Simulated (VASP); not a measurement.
Calculation: r2SCAN+rVV10, VASP's PBE PAW potentials (set 64) (plane waves; VASP).

Input for VASP

**KPOINTS**
```
Automatic mesh
0
Gamma
8 8 8
0 0 0
```

File POSCAR:
```
GaSb
1
    0.0000000000     3.1151126742     3.1151126742
    3.1151126742     0.0000000000     3.1151126742
    3.1151126742     3.1151126742     0.0000000000
Ga Sb
1 1
Direct
  0.0000000000   0.0000000000   0.0000000000
  0.2500000000   0.2500000000   0.2500000000
```

### INCAR
```
ISIF  =  2
LASPH  =  .TRUE.   # aspherical one-centre terms
LMIXTAU  =  .TRUE.
LWAVE  =  .FALSE.
ENCUT  =  520   # plane-wave cut-off (eV)
SIGMA  =  0.05   # width (eV)
ISMEAR  =  0
LUSE_VDW  =  .TRUE.
LREAL  =  .FALSE.
METAGGA  =  R2SCAN
LCHARG  =  .FALSE.
EDIFF  =  1E-7   # SCF stop (eV)
BPARAM  =  11.95
SYSTEM  =  GaSb
LMAXMIX  =  4
ALGO  =  Normal
CPARAM  =  0.0093
NELM  =  100
PREC  =  Accurate
```

POTCAR, in this order: Ga_d Sb (PBE.64 set). Program: vasp_std.

Unless said otherwise, spin-orbit coupling is left out, though it shifts the bands of the heavy elements here.

Problem. Estimate the energy per atom (σ→0), pressure, band gap (on the k-mesh).

Solution. 
- energy per atom (σ→0) = -18.474 eV/atom
- band gap (on the k-mesh) = 0.04 eV
- pressure = -28.0 kbar

OSZICAR:
```
...
DAV:  14    -0.369474474921E+02   -0.37630E-03   -0.77895E-04   764   0.231E-01    0.203E-02
DAV:  15    -0.369475154629E+02   -0.67971E-04   -0.17591E-04   844   0.107E-01    0.167E-02
DAV:  16    -0.369475720652E+02   -0.56602E-04   -0.49299E-05   779   0.553E-02    0.139E-02
DAV:  17    -0.369475721247E+02   -0.59481E-07   -0.14582E-06   945   0.118E-02    0.112E-02
DAV:  18    -0.369475707023E+02    0.14224E-05   -0.65682E-07   764   0.101E-02    0.431E-03
DAV:  19    -0.369475714092E+02   -0.70688E-06   -0.20616E-06   759   0.144E-02    0.414E-03
DAV:  20    -0.369475713363E+02    0.72867E-07   -0.46176E-07   809   0.755E-03
   1 F= -.36947571E+02 E0= -.36947496E+02  d E =-.150239E-03
```

The compound is GaSb in the zinc blende structure. This cell is one point of a volume scan, at 1.06 of the reference volume.
